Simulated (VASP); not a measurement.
# CaTiSe3 (Pm-3m) in VASP: single point with PBEsol

Aim: the single point of CaTiSe3 with PBEsol.

Program: VASP 6.6.1. These are calculated values, not measurements. Logs are shortened: lines on timing, memory, paths and dates and some standing lists are left out, and cuts for length are marked.

### 1 Starting point

It takes space group Pm-3m (No. 221, cubic). Conventional cell: a = 5.170 Å, b = 5.170 Å, c = 5.170 Å, α = 90.00°, β = 90.00°, γ = 90.00°. Ca (site symmetry m-3m) is surrounded by 12 Se at 3.66 Å. Ti (site symmetry m-3m) has 6 Se at 2.58 Å as nearest neighbours. Around Se (site symmetry 4/mmm) lie 2 Ti at 2.58 Å.

The cell was built by a generator and needn't be a form met in nature.

### 2 Single point, PBEsol

Contents of INCAR:

```
  PREC = Accurate
  ENCUT = 520
  EDIFF = 1E-6
  ISMEAR = 0
  SIGMA = 0.1
  LREAL = False
  LASPH = True
  NELM = 80
  ALGO = Normal
  ISIF = 2
  LWAVE = False
  LCHARG = True
  GGA = PS
  LELF = True
  LVHAR = True
  NBANDS = 28
```

Contents of KPOINTS:

```
regular mesh
0
Gamma
  4 4 4
```

Contents of POSCAR:

```
CaTiSe3
1.0
    5.1700000000      0.0000000000      0.0000000000
    0.0000000000      5.1700000000      0.0000000000
    0.0000000000      0.0000000000      5.1700000000
Ca Ti Se
1 1 3
Direct
    0.0000000000      0.0000000000      0.0000000000
    0.5000000000      0.5000000000      0.5000000000
    0.5000000000      0.5000000000      0.0000000000
    0.5000000000      0.0000000000      0.5000000000
    0.0000000000      0.5000000000      0.5000000000
```

Potentials or basis: VASP PAW PBE potentials, release 64 (Ca_sv, Ti_sv, Se).

On the command line:

```bash
$ cat potpaw_PBE.64/Ca_sv/POTCAR potpaw_PBE.64/Ti_sv/POTCAR potpaw_PBE.64/Se/POTCAR > POTCAR
$ mpirun -np 1 vasp_std > vasp.out
```

OUTCAR:

```text
PREC = Accurate
   ENCUT = 520
   EDIFF = 1E-6
   ISMEAR = 0
   LREAL = False
   LASPH = True
   NELM = 80
   ISIF = 2
   GGA = PS

 ion  position               nearest neighbor table
   1  0.000  0.000  0.000-
   2  0.500  0.500  0.500-   3 2.58   4 2.58   5 2.58   3 2.58   4 2.58   5 2.58
   3  0.500  0.500  0.000-   2 2.58   2 2.58
   4  0.500  0.000  0.500-   2 2.58   2 2.58
   5  0.000  0.500  0.500-   2 2.58   2 2.58

  LATTYP: Found a simple cubic cell.
 ALAT       =     5.1700000000

  Lattice vectors:

 A1 = (   5.1700000000,   0.0000000000,   0.0000000000)
 A2 = (   0.0000000000,   5.1700000000,   0.0000000000)
 A3 = (   0.0000000000,   0.0000000000,   5.1700000000)

Analysis of symmetry for initial positions (statically):
=====================================================================
 Subroutine PRICEL returns:
 Original cell was already a primitive cell.

 Routine SETGRP: Setting up the symmetry group for a
 simple cubic supercell.

 Subroutine GETGRP returns: Found 48 space group operations
 (whereof 48 operations were pure point group operations)
 out of a pool of 48 trial point group operations.

The static configuration has the point symmetry O_h .

Analysis of symmetry for dynamics (positions and initial velocities):
=====================================================================
 Subroutine PRICEL returns:
 Original cell was already a primitive cell.

 Routine SETGRP: Setting up the symmetry group for a
 simple cubic supercell.

 Subroutine GETGRP returns: Found 48 space group operations
 (whereof 48 operations were pure point group operations)
 out of a pool of 48 trial point group operations.

The dynamic configuration has the point symmetry O_h .

 Subroutine INISYM returns: Found 48 space group operations
 (whereof 48 operations are pure point group operations),
 and found     1 'primitive' translations

----------------------------------------------------------------------------------------

                                     Primitive cell

  volume of cell :     138.1884

  direct lattice vectors                    reciprocal lattice vectors
     5.170000000  0.000000000  0.000000000     0.193423598  0.000000000  0.000000000
     0.000000000  5.170000000  0.000000000     0.000000000  0.193423598  0.000000000
[... 76 lines left out ...]
   EDIFF  = 0.1E-05   stopping-criterion for ELM
   LREAL  =      F    real-space projection
   EDIFFG = 0.1E-04   stopping-criterion for IOM
   NSW    =      0    number of steps for IOM
   IBRION =     -1    ionic relax: 0-MD 1-quasi-New 2-CG
   NFREE  =      0    steps in history (QN), initial steepest desc. (CG)
   ISIF   =      2    stress and relaxation
   ISYM   =      2    0-nonsym 1-usesym 2-fastsym
   POTIM  = 0.5000    time-step for ionic-motion
   TEBEG  =    0.0;   TEEND  =   0.0 temperature during run
   PSTRESS=    0.0 pullay stress
   NELECT =      40.0000    total number of electrons
   NUPDOWN=      -1.0000    fix difference up-down
   EMIN   =  10.00;   EMAX   =-10.00  energy-range for DOS
   EFERMI =   0.00;   METHOD = LEGACY
   ISMEAR =     0;   SIGMA  =   0.10  broadening in eV -4-tet -1-fermi 0-gaus
   EFERMI_NEDOS =   21; number of points for ismear=-14 and -15
   IALGO  =     38    algorithm
   IMIX   =      4    mixing-type and parameters
     AMIX     =   0.40;   BMIX     =  1.00
     AMIX_MAG =   1.60;   BMIX_MAG =  1.00
  volume/ion in A,a.u.               =      27.64       186.51
  Fermi-wavevector in a.u.,A,eV,Ry     =   1.082940  2.046459 15.956347  1.172758
  Thomas-Fermi vector in A             =   2.218994
   LORBIT       =      0    0 simple, 1 ext, 2 COOP (PROOUT), +10 PAW based schemes
   GGA     = PS    functional components
   LHFCALC =     F    Hartree Fock is set to
   AEXX    =    0.0000 exact exchange contribution
   IVDW    =     0    specifies the selected vdW correction
   LEPSILON=     F    determine dielectric tensor
   LRPA    =     F    only Hartree local field effects (RPA)
 non-spin polarized calculation
 Gauss-broadening in eV      SIGMA  =   0.10
  energy-cutoff  :      520.00
  volume of cell :      138.19
 maximum number of plane-waves:      3764
 NGX is ok and might be reduce to    40
   NGX = 19   NGY = 19   NGZ = 19

 number of electron      40.0000015 magnetization

 Free energy of the ion-electron system (eV)
  ---------------------------------------------------
  ext. energy  EPLUGINS =         0.00000000
  ---------------------------------------------------
  free energy    TOTEN  =       -27.31714857 eV

  energy without entropy =      -27.30992176  energy(sigma->0) =      -27.31353516

 E-fermi :   3.1321     XC(G=0):  -9.0687

 val. band max:        3.0636334368   @ k =   0.5000   0.0000   0.0000
 cond. band min:       3.1853238409   @ k =   0.5000   0.5000   0.0000
 fundamental gap:      0.1216904041
 Fermi energy:         3.1321380893

 k-point     1 :       0.0000    0.0000    0.0000
  band No.  band energies     occupation
      1     -54.5606      2.00000
      2     -39.3090      2.00000
      3     -30.8902      2.00000
      4     -30.8902      2.00000
      5     -30.8902      2.00000
      6     -20.3072      2.00000
[... 299 lines left out ...]
     27       5.6619      0.00000
     28       6.0749      0.00000

------------------------ aborting loop because EDIFF is reached ----------------------------------------

  FORCE on cell =-STRESS in cart. coord.  units (eV):
  Direction    XX          YY          ZZ          XY          YZ          ZX
  --------------------------------------------------------------------------------------
  -------------------------------------------------------------------------------------
  Total       -6.5896342     -6.5896342     -6.5896342     -0.0000000     -0.0000000      0.0000000
  in kB      -76.4012144    -76.4012144    -76.4012144     -0.0000000     -0.0000000      0.0000000
  external PRESSURE =     -76.4012144 kB  Pullay stress =       0.0000000 kB

 VOLUME and BASIS-vectors are now :
 -----------------------------------------------------------------------------
  energy-cutoff  :      520.00
  volume of cell :      138.19
      direct lattice vectors                 reciprocal lattice vectors
     5.170000000  0.000000000  0.000000000     0.193423598  0.000000000  0.000000000
     0.000000000  5.170000000  0.000000000     0.000000000  0.193423598  0.000000000
     0.000000000  0.000000000  5.170000000     0.000000000  0.000000000  0.193423598

 POSITION                                       TOTAL-FORCE (eV/Angst)
 -----------------------------------------------------------------------------------
      0.00000      0.00000      0.00000         0.000000      0.000000      0.000000
      2.58500      2.58500      2.58500         0.000000      0.000000      0.000000
      2.58500      2.58500      0.00000         0.000000      0.000000      0.000000
      2.58500      0.00000      2.58500         0.000000      0.000000      0.000000
      0.00000      2.58500      2.58500         0.000000      0.000000      0.000000
 -----------------------------------------------------------------------------------
    total drift:                                0.000000      0.000000     -0.000000

  FREE ENERGIE OF THE ION-ELECTRON SYSTEM (eV)
  ---------------------------------------------------
  free  energy   TOTEN  =       -27.3171485682 eV

  energy  without entropy=      -27.3099217616  energy(sigma->0) =      -27.31353516
```

OSZICAR:

```text
N       E                     dE             d eps       ncg     rms          rms(c)
DAV:   1     0.370224375924E+03    0.37022E+03   -0.17949E+04   560   0.133E+03
DAV:   2     0.146316753463E+02   -0.35559E+03   -0.34660E+03   588   0.363E+02
DAV:   3    -0.287588606497E+02   -0.43391E+02   -0.42339E+02   888   0.106E+02
DAV:   4    -0.317479073672E+02   -0.29890E+01   -0.29813E+01   880   0.244E+01
DAV:   5    -0.318956006859E+02   -0.14769E+00   -0.14767E+00   832   0.396E+00    0.132E+01
DAV:   6    -0.302761664820E+02    0.16194E+01   -0.49040E+01   752   0.331E+01    0.207E+01
DAV:   7    -0.283796308877E+02    0.18965E+01   -0.73827E+01   744   0.378E+01    0.713E+00
DAV:   8    -0.274138694283E+02    0.96576E+00   -0.29940E+00   676   0.966E+00    0.286E+00
DAV:   9    -0.273997524070E+02    0.14117E-01   -0.13774E+00   788   0.589E+00    0.239E+00
DAV:  10    -0.273218463786E+02    0.77906E-01   -0.62935E-01   712   0.441E+00    0.632E-01
DAV:  11    -0.273188320257E+02    0.30144E-02   -0.51767E-02   732   0.130E+00    0.370E-01
DAV:  12    -0.273171066298E+02    0.17254E-02   -0.68804E-03   732   0.500E-01    0.562E-02
DAV:  13    -0.273172897611E+02   -0.18313E-03   -0.10048E-03   832   0.161E-01    0.103E-01
DAV:  14    -0.273171511028E+02    0.13866E-03   -0.37443E-04   732   0.118E-01    0.181E-02
DAV:  15    -0.273171487735E+02    0.23293E-05   -0.44370E-05   928   0.323E-02    0.463E-03
DAV:  16    -0.273171485682E+02    0.20534E-06   -0.17482E-06   564   0.829E-03
   1 F= -.27317149E+02 E0= -.27313535E+02  d E =-.722681E-02
```

It used 25 s of CPU time on 1 thread of Intel(R) Xeon(R) 6975P-C (Granite Rapids) (shared host), which was overloaded at the time.

What came out:

```yaml
Free_energy: -27.3171 eV
Pressure: -7.6 GPa
Band_gap_on_the_k_mesh: none (metal or under the smearing width)
```

Levels at points of the mesh, in eV from the Fermi level:
```
           k point  band 18  band 19  band 20  band 21  band 22  band 23
(0.00, 0.00, 0.00)    -0.43    -0.43    -0.43    -0.14    -0.14    -0.14
(0.50, 0.00, 0.00)    -1.83    -0.74    -0.74    -0.07     0.88     1.26
(0.50, 0.50, 0.00)    -2.11    -2.11     0.05     1.07     1.18     1.18
(0.50, 0.50, 0.50)     0.19     0.19     0.19     1.24     1.24     1.24
```

Caveat: the PAW data sets were made with another functional, which shifts forces and pressure a little.
